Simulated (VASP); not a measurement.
# A slab model of 1T-ZrS2 bilayer, AB, part 2 of 3

Aim: model 1T-ZrS2 bilayer, AB by a slab and find how far its highest filled level lies below the vacuum.

VASP 6.6.1; PBEsol with D3(BJ); plane waves and PAW (S, Zr_sv).

So far. Step 2 (Surface relaxation): The run ended after 29 ionic steps, 0.587 eV below its first step, once forces and stress met EDIFFG = -0.02.

### 3. Potential and states of the slab

A static run writes the electrostatic potential without exchange and correlation (LVHAR), which is flat in the vacuum and gives the level to count from. The dipole correction cancels the field that unlike faces would set up across the vacuum.

INCAR

```
SYSTEM = ZrS2
PREC = Normal
ENCUT = 340
EDIFF = 1E-06
NELM = 120
ISMEAR = -1
SIGMA = 0.05
LREAL = .FALSE.
ALGO = Fast
GGA = PS
IVDW = 12
NBANDS = 40
LASPH = .TRUE.
LORBIT = 11
LWAVE = .FALSE.
LCHARG = .TRUE.
IDIPOL = 3
LDIPOL = .TRUE.
DIPOL = 0.5 0.5 0.5
LVHAR = .TRUE.
LVACPOTAV = .TRUE.
LELF = .TRUE.
NEDOS = 1500
```

POSCAR

```
ZrS2
1.0
    3.5975066516      0.0000000000      0.0000000000
   -1.7987533258      3.1155321505      0.0000000000
    0.0000000000      0.0000000000     27.3016082603
S Zr
4 2
Direct
    0.6666666667      0.3333333333      0.3418231662
    0.3333333333      0.6666666667      0.4488468890
    0.0000000000      0.0000000000      0.5511531110
    0.6666666667      0.3333333333      0.6581768338
    0.0000000000      0.0000000000      0.3954017141
    0.3333333333      0.6666666667      0.6045982859
```

KPOINTS

```
Automatic mesh
0
Gamma
12 12 1
0 0 0
```

KPOINTS_OPT

```
Line mode
14
Line-mode
Reciprocal
  0.00000000   0.00000000   0.00000000 GAMMA
  0.50000000   0.00000000   0.00000000 M

  0.50000000   0.00000000   0.00000000 M
  0.33333333   0.33333333   0.00000000 K

  0.33333333   0.33333333   0.00000000 K
  0.00000000   0.00000000   0.00000000 GAMMA
```

Potentials, in the order of the species: S and Zr_sv (PBE family, release 64).

The run is started by

```
$ mpirun -np 2 vasp_std
```

What it wrote:

```text
[banner, memory and clock lines left out]
running    2 mpi-ranks, on    1 nodes
 distrk:  each k-point on    2 cores,    1 groups
 distr:  one band on    1 cores,    2 groups

 POSCAR found type information on POSCAR S Zr
 POSCAR found :  2 types and       6 ions
 [... a notice as in an earlier step ...]

 LDA part: xc-table for (Slater+PW92), standard interpolation
 POSCAR, INCAR and KPOINTS ok, starting setup
 FFT: planning ... GRIDC
 FFT: planning ... GRID_SOFT
 FFT: planning ... GRID
 WAVECAR not read
 entering main loop
       N       E                     dE             d eps       ncg     rms          rms(c)
DAV:   1     0.299362662230E+03    0.29936E+03   -0.17655E+04  1768   0.721E+02
DAV:   2    -0.151263801958E+02   -0.31449E+03   -0.30149E+03  2008   0.221E+02
DAV:   3    -0.465296318143E+02   -0.31403E+02   -0.30952E+02  2296   0.576E+01
DAV:   4    -0.487621461636E+02   -0.22325E+01   -0.22202E+01  2464   0.137E+01
DAV:   5    -0.488237132359E+02   -0.61567E-01   -0.61561E-01  2136   0.194E+00    0.249E+01
RMM:   6    -0.451430408165E+02    0.36807E+01   -0.59345E+00  1776   0.860E+00    0.121E+01
RMM:   7    -0.449997014751E+02    0.14334E+00   -0.24297E+00  2074   0.472E+00    0.387E+00
RMM:   8    -0.450029967368E+02   -0.32953E-02   -0.39352E-01  2313   0.262E+00    0.782E-01
RMM:   9    -0.450047755500E+02   -0.17788E-02   -0.12155E-01  2548   0.115E+00    0.601E-01
RMM:  10    -0.450042699783E+02    0.50557E-03   -0.38211E-02  2423   0.706E-01    0.323E-01
RMM:  11    -0.450056599769E+02   -0.13900E-02   -0.16753E-02  2621   0.443E-01    0.325E-01
RMM:  12    -0.450062186215E+02   -0.55864E-03   -0.64243E-03  2614   0.235E-01    0.735E-02
RMM:  13    -0.450065405420E+02   -0.32192E-03   -0.27463E-03  2705   0.149E-01    0.271E-02
RMM:  14    -0.450068419290E+02   -0.30139E-03   -0.10711E-03  2786   0.919E-02    0.317E-02
RMM:  15    -0.450069720126E+02   -0.13008E-03   -0.43260E-04  2821   0.518E-02    0.130E-02
RMM:  16    -0.450071574164E+02   -0.18540E-03   -0.19521E-04  2738   0.401E-02    0.124E-02
WARNING in EDDRMM: call to ZHEGV failed, returncode =   8  4      8
RMM:  17    -0.450071915507E+02   -0.34134E-04   -0.87737E-05  2690   0.254E-02    0.102E-02
RMM:  18    -0.450072261863E+02   -0.34636E-04   -0.39151E-05  2448   0.166E-02    0.552E-03
WARNING in EDDRMM: call to ZHEGV failed, returncode =   6  3     10
RMM:  19    -0.450072596070E+02   -0.33421E-04   -0.18914E-05  2347   0.121E-02    0.118E-03
WARNING in EDDRMM: call to ZHEGV failed, returncode =   6  3     16
RMM:  20    -0.450072747609E+02   -0.15154E-04   -0.95949E-06  2109   0.825E-03    0.299E-03
RMM:  21    -0.450072791556E+02   -0.43947E-05   -0.42323E-06  1837   0.587E-03    0.211E-03
RMM:  22    -0.450072822374E+02   -0.30818E-05   -0.25264E-06  1709   0.482E-03    0.710E-04
RMM:  23    -0.450072837116E+02   -0.14743E-05   -0.17088E-06  1527   0.379E-03    0.385E-04
WARNING in EDDRMM: call to ZHEGV failed, returncode =   6  3     14
RMM:  24    -0.450072844947E+02   -0.78307E-06   -0.89770E-07  1406   0.311E-03
|                                                                             |
|           W    W    AA    RRRRR   N    N  II  N    N   GGGG   !!!           |
|           W    W   A  A   R    R  NN   N  II  NN   N  G    G  !!!           |
|           W    W  A    A  R    R  N N  N  II  N N  N  G       !!!           |
|           W WW W  AAAAAA  RRRRR   N  N N  II  N  N N  G  GGG   !            |
|           WW  WW  A    A  R   R   N   NN  II  N   NN  G    G                |
|           W    W  A    A  R    R  N    N  II  N    N   GGGG   !!!           |
|                                                                             |
|     Did not find any points to average over, which means that no vacuum     |
|     field-free region was found. Please increase the size of  your cell     |
|     in the dimension of the dipole correction to obtain accurate            |
|     workfunction values.                                                    |
|                                                                             |

   1 F= -.46607429E+02 E0= -.46607409E+02  d E =-.394383E-04
 Start KPOINTS_OPT (optional k-point list driver)
k-point batch [1-19\42]
       N       E                     dE             ncg
DAV:   1    -0.759406666677E+04   -0.22041E+05     1808
DAV:   2    -0.133105883234E+05   -0.57165E+04     1968
DAV:   3    -0.139177501738E+05   -0.60716E+03     2256
DAV:   4    -0.139621450233E+05   -0.44395E+02     2392
DAV:   5    -0.139632495963E+05   -0.11046E+01     2112
DAV:   6    -0.139632624177E+05   -0.12821E-01     2104
DAV:   7    -0.139632628009E+05   -0.38325E-03     2304
DAV:   8    -0.139632628084E+05   -0.74336E-05     1976
DAV:   9    -0.139632628086E+05   -0.21802E-06     1456
[...]
k-point batch [39-42\42]
       N       E                     dE             ncg
DAV:   1     0.149172141293E+05   -0.16022E+04      376
DAV:   2     0.135754891966E+05   -0.13417E+04      392
DAV:   3     0.134317171780E+05   -0.14377E+03      496
DAV:   4     0.134213981433E+05   -0.10319E+02      488
DAV:   5     0.134209624383E+05   -0.43571E+00      464
DAV:   6     0.134209563572E+05   -0.60811E-02      496
DAV:   7     0.134209561955E+05   -0.16167E-03      464
DAV:   8     0.134209561919E+05   -0.36288E-05      504
DAV:   9     0.134209561918E+05   -0.64989E-07      296
```

Elapsed: 1.9 min, on 2 MPI ranks of AMD EPYC 7R43, shared host; peak memory 0.39 GiB; 3.7 min of CPU time.

OUTCAR, selected parts (step 3):

```text
  LATTYP: Found a hexagonal cell.
 ALAT       =     3.5975066516
 C/A-ratio  =     7.5890362143

 Found     19 irreducible k-points:

   k-points           NKPTS =     19   k-points in BZ     NKDIM =     19   number of bands    NBANDS=     40

   dimension x,y,z NGX =    16 NGY =   16 NGZ =  126
   dimension x,y,z NGXF=    32 NGYF=   32 NGZF=  252

   ENCUT  =  340.0 eV  24.99 Ry    5.00 a.u.   5.41  5.41 41.05*2*pi/ulx,y,z

   NELECT =      48.0000    total number of electrons

 E-fermi :  -1.1341

 k-point     1 :       0.0000    0.0000    0.0000
  band No.  band energies     occupation
    ...
     20      -1.8768      2.00000
     21      -1.5796      1.99973
     22      -1.5796      1.99973
     23      -1.4628      1.99721
     24      -1.4628      1.99721
     25       0.1023      0.00000
     26       0.1023      0.00000
     27       0.1241      0.00000
     28       0.1241      0.00000
     29       0.9662      0.00000
    ...

 k-point     2 :       0.0833    0.0000    0.0000
  band No.  band energies     occupation
    ...
     20      -2.1369      2.00000
     21      -1.9678      2.00000
     22      -1.8088      2.00000
     23      -1.7515      1.99999
     24      -1.6833      1.99997
     25       0.1498      0.00000
     26       0.2136      0.00000
     27       0.3586      0.00000
     28       0.4125      0.00000
     29       1.0569      0.00000
    ...

 Edisp (eV)   -1.60014

  Total      -0.20231    -0.20231    -0.29577     0.00000     0.00000     0.00000
  in kB      -1.05928    -1.05928    -1.54860     0.00000     0.00000     0.00000
  external pressure =       -1.22 kB  Pullay stress =        0.00 kB

  energy-cutoff  :      340.00
  volume of cell :      306.00
      direct lattice vectors                 reciprocal lattice vectors
     3.597506652  0.000000000  0.000000000     0.277970299  0.160486227  0.000000000
    -1.798753326  3.115532150  0.000000000     0.000000000  0.320972454  0.000000000
     0.000000000  0.000000000 27.301608260     0.000000000  0.000000000  0.036627879

 POSITION                                       TOTAL-FORCE (eV/Angst)
 -----------------------------------------------------------------------------------
      1.79875      1.03851      9.33232         0.000000      0.000000      0.002210
     -0.00000      2.07702     12.25424        -0.000000      0.000000     -0.006028
      0.00000      0.00000     15.04737         0.000000     -0.000000      0.006028
      1.79875      1.03851     17.96929        -0.000000      0.000000     -0.002210
      0.00000      0.00000     10.79510         0.000000      0.000000      0.000145
     -0.00000      2.07702     16.50651        -0.000000      0.000000     -0.000145
 -----------------------------------------------------------------------------------
    total drift:                                0.000003     -0.000003     -0.000000

  FREE ENERGIE OF THE ION-ELECTRON SYSTEM (eV)
  ---------------------------------------------------
  free  energy   TOTEN  =       -46.6074291376 eV

  energy  without entropy=      -46.6073896993  energy(sigma->0) =      -46.60740942

 vacuum level on the upper side and lower side of the slab         4.804         4.804

 total charge
# of ion       s       p       d       tot
------------------------------------------
    1        1.340   2.400   0.000   3.740
    2        1.343   2.397   0.000   3.740
    3        1.343   2.397   0.000   3.740
    4        1.340   2.400   0.000   3.740
    5        2.178   6.028   1.494   9.700
    6        2.178   6.028   1.494   9.700
--------------------------------------------------
tot          9.722  21.649   2.989  34.360

[... 3 parts as in an earlier step ...]

[... 7 further parts left out ...]
```

This step gave:

| Property | Result |
| --- | --- |
| electronic cycles | 24 |
| free energy (TOTEN) | -46.61 eV |
| Fermi energy | -1.134 eV |
| least gap on mesh and path | 0.6919 eV |
| least direct gap on mesh and path | 1.565 eV |
| vacuum levels | 4.804, 4.804 eV |
| ionisation potentials of the upper and lower face | 6.267, 6.267 eV |
| electron affinities of the upper and lower face | 5.575, 5.575 eV |

The electronic bands at the labelled points (eV, zero at the valence-band top; v1 is the highest filled band, c1 the lowest empty one):

| point | v4 | v3 | v2 | v1 | c1 | c2 | c3 | c4 |
| --- | --- | --- | --- | --- | --- | --- | --- | --- |
| Γ | -0.12 | -0.12 | 0.00 | 0.00 | 1.57 | 1.57 | 1.59 | 1.59 |
| 0.46 of the way | -0.98 | -0.84 | -0.67 | -0.45 | 1.25 | 1.50 | 2.69 | 2.78 |
| M | -1.42 | -1.21 | -1.10 | -0.90 | 0.69 | 1.09 | 3.49 | 3.50 |
| 0.46 of the way | -1.86 | -1.77 | -1.58 | -1.13 | 1.43 | 1.76 | 3.33 | 3.43 |
| K | -2.03 | -2.01 | -1.46 | -1.46 | 2.40 | 2.40 | 2.98 | 3.13 |
| 0.46 of the way | -1.92 | -1.70 | -0.81 | -0.61 | 1.90 | 2.02 | 2.18 | 2.49 |
| Γ | -0.12 | -0.12 | 0.00 | 0.00 | 1.57 | 1.57 | 1.59 | 1.59 |

Of the projections kept (S, Zr), the largest for each band there; the rest of the weight can lie on other orbitals:

| point | v4 | v3 | v2 | v1 | c1 | c2 | c3 | c4 |
| --- | --- | --- | --- | --- | --- | --- | --- | --- |
| Γ | S 0.98 | S 0.98 | S 0.98 | S 0.98 | Zr 0.98 | Zr 0.98 | Zr 0.98 | Zr 0.98 |
| M | S 0.91 | S 0.94 | S 0.94 | S 0.94 | Zr 0.80 | Zr 0.78 | Zr 1.00 | Zr 1.00 |
| K | S 0.74 | S 0.73 | S 0.83 | S 0.83 | Zr 0.96 | Zr 0.96 | Zr 0.81 | Zr 0.79 |
| Γ | S 0.98 | S 0.98 | S 0.98 | S 0.98 | Zr 0.98 | Zr 0.98 | Zr 0.98 | Zr 0.98 |

The density of states has structure finer than the step of the table below, so its rows give means over 0.5 eV, whole bins alone (the curve runs from -12.0 to 8.64 eV). Peaks (eV: height): total -11.38: 10.9, -3.42: 9.26, -2.48: 11.7, 3.68: 7.85; S s -11.38: 7.18; S p -3.42: 3.14, -2.48: 4.51, -2.06: 2.96, -1.11: 3.71; Zr s -3.94: 0.195, -3.51: 0.194, 7.87: 0.217, 8.39: 0.395; Zr p -11.38: 0.235, -3.34: 0.174, -1.11: 0.175, 8.30: 0.145.

Means over bins of 0.086 eV. The density of states by energy, zero at the valence-band top; means over each step; values in states/eV/cell:

| energy (eV) | total | S s | S p | Zr s | Zr p | Zr d |
| --- | --- | --- | --- | --- | --- | --- |
| -11.5 | 9.61 | 6.24 | 0.0384 | 0.0348 | 0.171 | 0.258 |
| -11.0 | 1.68 | 1.11 | 0.00564 | 0.00239 | 0.0474 | 0.0182 |
| -10.5 | 2.3e-4 | 1.5e-4 | 0 | 0 | 0 | 0 |
| -10.0 | 0 | 0 | 0 | 0 | 0 | 0 |
| -9.5 | 0 | 0 | 0 | 0 | 0 | 0 |
| -9.0 | 0 | 0 | 0 | 0 | 0 | 0 |
| -8.5 | 0 | 0 | 0 | 0 | 0 | 0 |
| -8.0 | 0 | 0 | 0 | 0 | 0 | 0 |
| -7.5 | 0 | 0 | 0 | 0 | 0 | 0 |
| -7.0 | 0 | 0 | 0 | 0 | 0 | 0 |
| -6.5 | 0 | 0 | 0 | 0 | 0 | 0 |
| -6.0 | 0 | 0 | 0 | 0 | 0 | 0 |
| -5.5 | 0 | 0 | 0 | 0 | 0 | 0 |
| -5.0 | 0.0618 | 2.5e-4 | 0.0186 | 0.00387 | 3.5e-5 | 0.00551 |
| -4.5 | 1.78 | 0.0167 | 0.543 | 0.101 | 0.00523 | 0.169 |
| -4.0 | 4.16 | 0.0405 | 1.33 | 0.165 | 0.0318 | 0.453 |
| -3.5 | 6.96 | 0.0854 | 2.35 | 0.140 | 0.118 | 0.820 |
| -3.0 | 6.03 | 0.0633 | 2.15 | 0.0688 | 0.0903 | 0.909 |
| -2.5 | 8.72 | 0.0637 | 3.32 | 0.0597 | 0.0769 | 1.71 |
| -2.0 | 5.67 | 0.0882 | 2.27 | 0.0435 | 0.0982 | 0.719 |
| -1.5 | 5.10 | 0.0555 | 2.29 | 0.0271 | 0.114 | 0.378 |
| -1.0 | 5.95 | 0.0368 | 2.91 | 0.0136 | 0.130 | 0.315 |
| -0.5 | 3.04 | 0.0139 | 1.60 | 0.00342 | 0.0476 | 0.128 |
| 0.0 | 0.513 | 0.00111 | 0.288 | 4.8e-5 | 0.00587 | 0.0141 |
| 0.5 | 0.154 | 0.00127 | 0.0168 | 0.00157 | 2.8e-5 | 0.0695 |
| 1.0 | 1.48 | 0.0106 | 0.179 | 0.0160 | 0.00276 | 0.678 |
| 1.5 | 3.48 | 0.0196 | 0.389 | 0.0316 | 0.00736 | 1.78 |
| 2.0 | 3.52 | 0.00856 | 0.397 | 0.0170 | 0.00906 | 1.92 |
| 2.5 | 3.10 | 0.00737 | 0.419 | 0.0122 | 0.00660 | 1.68 |
| 3.0 | 4.48 | 0.0103 | 0.554 | 0.00822 | 0.00758 | 2.65 |
| 3.5 | 6.36 | 0.0118 | 0.433 | 0.0533 | 0.00468 | 4.55 |
| 4.0 | 1.48 | 0.00282 | 0.0852 | 0.0267 | 6.2e-4 | 1.09 |
| 4.5 | 2.97 | 0.104 | 0.265 | 0.00312 | 0.00776 | 1.39 |
| 5.0 | 5.34 | 0.120 | 0.744 | 0.00406 | 0.0127 | 2.53 |
| 5.5 | 3.37 | 0.0882 | 0.498 | 0.00477 | 0.00765 | 1.64 |
| 6.0 | 3.44 | 0.157 | 0.311 | 0.0224 | 0.0187 | 1.42 |
| 6.5 | 3.70 | 0.136 | 0.272 | 0.0551 | 0.0389 | 0.959 |
| 7.0 | 3.86 | 0.129 | 0.205 | 0.111 | 0.0656 | 0.270 |
| 7.5 | 4.67 | 0.150 | 0.257 | 0.145 | 0.0971 | 0.237 |
| 8.0 | 4.82 | 0.138 | 0.276 | 0.186 | 0.0979 | 0.233 |

The planar average of the electrostatic potential oscillates, so the rows of the table below give means over windows of 1 Å about each position, cut where the curve ends. Its maxima inside the range that stand out by 2 % of the span (Å: eV): 10.0: -6.98, 11.6: -7.11, 13.7: 5.00, 15.7: -7.11, 17.3: -6.98. Its minima: 9.4: -10.5, 10.8: -14.4, 12.1: -10.5, 15.2: -10.5, 16.5: -14.4, 17.9: -10.5.

Zero at the Fermi level. Table of planar average of the electrostatic potential by height; means over each step:

| height (Å) | planar average of the electrostatic potential (eV) |
| --- | --- |
| 0 | 5.94 |
| 1 | 5.94 |
| 2 | 5.94 |
| 3 | 5.94 |
| 4 | 5.94 |
| 5 | 5.94 |
| 6 | 5.94 |
| 7 | 5.90 |
| 8 | 5.05 |
| 9 | -5.19 |
| 10 | -8.95 |
| 11 | -12.3 |
| 12 | -8.84 |
| 13 | 0.479 |
| 14 | 3.46 |
| 15 | -8.11 |
| 16 | -10.4 |
| 17 | -10.4 |
| 18 | -8.14 |
| 19 | 3.57 |
| 20 | 5.85 |
| 21 | 5.94 |
| 22 | 5.94 |
| 23 | 5.94 |
| 24 | 5.94 |
| 25 | 5.94 |
| 26 | 5.94 |
| 27 | 5.94 |

Density of states in the PAW spheres, an atom over height of the layer and energy from the Fermi level.

Ten even steps from '_' (0.00 states/eV) to '@' (0.97 states/eV), each cell a mean:
```
__..____..__
____________
..__....__..
--__----__--
**..****..**
%%::%%%%::%%
==::++++::==
##==++++==##
@@@@####@@@@
############
**++++++++**
++++++++++++
::--====--::
....::::....
____________
____________
____________
____________
____________
____________
____________
____________
```
Columns: height of the layer (Å) from 9.3 to 18 (not evenly spaced); rows upwards: energy from the Fermi level (eV) from -7.9 to 0.5.

Electrostatic potential energy in the ca plane at fractional y = 0.000, with atoms of S and Zr within 0.2 Å of it. With pseudopotentials it is smooth inside the atoms' cores, unlike the true potential.

Values in eV, 5 rows by 16 columns, each cell a mean:
```
  5   5   5   5   5   5   4  -2 -46 -40   0   4 -21 -43  -1   2
  5   5   5   5   5   5   3  -1  -8  -7   0   4   2  -3  -5  -2
  5   5   5   5   5   5   3  -2   0  -1  -2   3   4   0 -11  -5
  5   5   5   5   5   5   4   0 -16 -14   0   4  -2  -9  -3  -1
  5   5   5   5   5   5   4  -3 -53 -46  -1   3 -29 -53  -1   2
```
Columns run along c (16.0 Å, from fractional 0.08 to 0.66 of the cell; values clipped at the 3rd and 97th percentile), rows up along a (3.6 Å). Atoms in or near the plane, at fractional coordinates: S at (0.55, 0.00), Zr at (0.40, 0.00).

ELF in the ca plane at fractional y = 0.000, with atoms of S and Zr within 0.2 Å of it. It is the smooth field of the valence electrons, not physical close to the nuclei.

Values, 5 rows by 16 columns, each cell a mean:
```
0.00 0.00 0.00 0.00 0.07 0.01 0.08 0.16 0.64 0.56 0.15 0.18 0.82 0.73 0.45 0.14
0.00 0.00 0.00 0.00 0.00 0.13 0.43 0.65 0.27 0.31 0.65 0.20 0.46 0.56 0.16 0.42
0.00 0.00 0.00 0.00 0.01 0.11 0.59 0.78 0.39 0.47 0.78 0.31 0.12 0.18 0.15 0.51
0.00 0.00 0.00 0.00 0.00 0.04 0.31 0.50 0.32 0.32 0.50 0.16 0.64 0.72 0.23 0.34
0.00 0.00 0.00 0.00 0.02 0.00 0.04 0.10 0.71 0.63 0.08 0.21 0.83 0.62 0.51 0.10
```
Columns run along c (16.0 Å, from fractional 0.08 to 0.66 of the cell), rows up along a (3.6 Å). Atoms in or near the plane, at fractional coordinates: S at (0.55, 0.00), Zr at (0.40, 0.00).

Valence density in the ca plane at fractional y = 0.000, with atoms of S and Zr within 0.2 Å of it. It is the smooth field of the valence electrons, not physical close to the nuclei.

Ten steps, logarithmic in the rise over the least value, from '0' (0.0 e/Å³) to '9' (5.5 e/Å³), each cell a mean:
```
00000000000000000011237999742111246656542211
00000000000000000012235777532211135666532222
00000000000000000123333444333321123444433333
00000000000000000123443323344431111223334444
00000000000000000134443323344432111122344444
00000000000000000123443333344321112333333344
00000000000000000112334565433221124555433223
00000000000000000011236898632111245666542221
00000000000000000001237999742111246526643211
```
Columns run along c (16.0 Å, from fractional 0.08 to 0.66 of the cell), rows up along a (3.6 Å). Atoms in or near the plane, at fractional coordinates: S at (0.55, 0.00), Zr at (0.40, 0.00).

The density of states holds every band computed, so its fall toward the upper end of the range is no gap.

The map of layer states is cut here 0.5 eV above the Fermi level, so it leaves out the states above that.

The vacuum level lies 6.27 eV above the highest filled level at the upper face; both faces agree, as the slab has next to no dipole.

The program found no field-free point at its default tolerance, but its printed level agrees with the flat part of the planar average.

[end of part 2 of 3]

[Lines on the potential files, build, host, timing and source positions are cut from VASP's logs without a mark.]

[Logs are printed without paths, hosts, clocks, repeated set-up lines and the standing remarks that a program may print on its own settings, such as how far it seeks lower states.]

[Hosts, paths, dates, database ids (printed as entryN), source tags and the programs' standing remarks are cut or masked in the printed files.]

[In band tables of VASP the shares of atoms and orbitals are scaled to a sum of 1 inside the atoms' spheres.]

[Runs that stopped without an error message from VASP are left out.]
